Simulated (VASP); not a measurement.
The cell holds one AlP (zinc blende) (110) slab, with vacuum along c, ions free to move until forces fall under 0.03 eV/Å, no reconstruction beyond this cell, dipole correction on. Ionisation potential and electron affinity count from the cell's own band edges, surface states included.

Input:

```
CELL_PARAMETERS angstrom
      5.50557     0.00000     0.00000
      0.00000     3.89302     0.00000
      0.00000     0.00000    30.69728
ATOMIC_POSITIONS crystal
  Al 0.93995 0.00000 0.70738
  Al 0.51587 0.50000 0.66172
  Al 0.01051 0.00000 0.59442
  Al 0.51155 0.50000 0.53234
  Al 0.01155 0.00000 0.46766
  Al 0.51051 0.50000 0.40558
  Al 0.01587 0.00000 0.33828
  Al 0.43995 0.50000 0.29262
  P  0.26476 0.00000 0.65809
  P  0.73767 0.50000 0.72819
  P  0.26126 0.00000 0.53131
  P  0.75844 0.50000 0.59619
  P  0.25844 0.00000 0.40381
  P  0.76126 0.50000 0.46869
  P  0.23767 0.00000 0.27181
  P  0.76476 0.50000 0.34191
```

The numbers are results of PBE GGA, VASP's PBE PAW potentials (set 64) (plane waves; VASP), not measurements. Settings: 400 eV cut-off, 4×5×1 Γ-centred mesh, Gaussian smearing of 0.050 eV, potentials Al P.

Slab and bulk use different k-meshes, so the surface energy is good to a few per cent at best.

| Item | Result |
|---|---|
| surface energy | 0.91 J/m² |
| ionisation potential | 5.70 eV |
| electron affinity | 4.29 eV |

The cell is a thin slab with vacuum, built from AlP (zinc blende): (110) face.
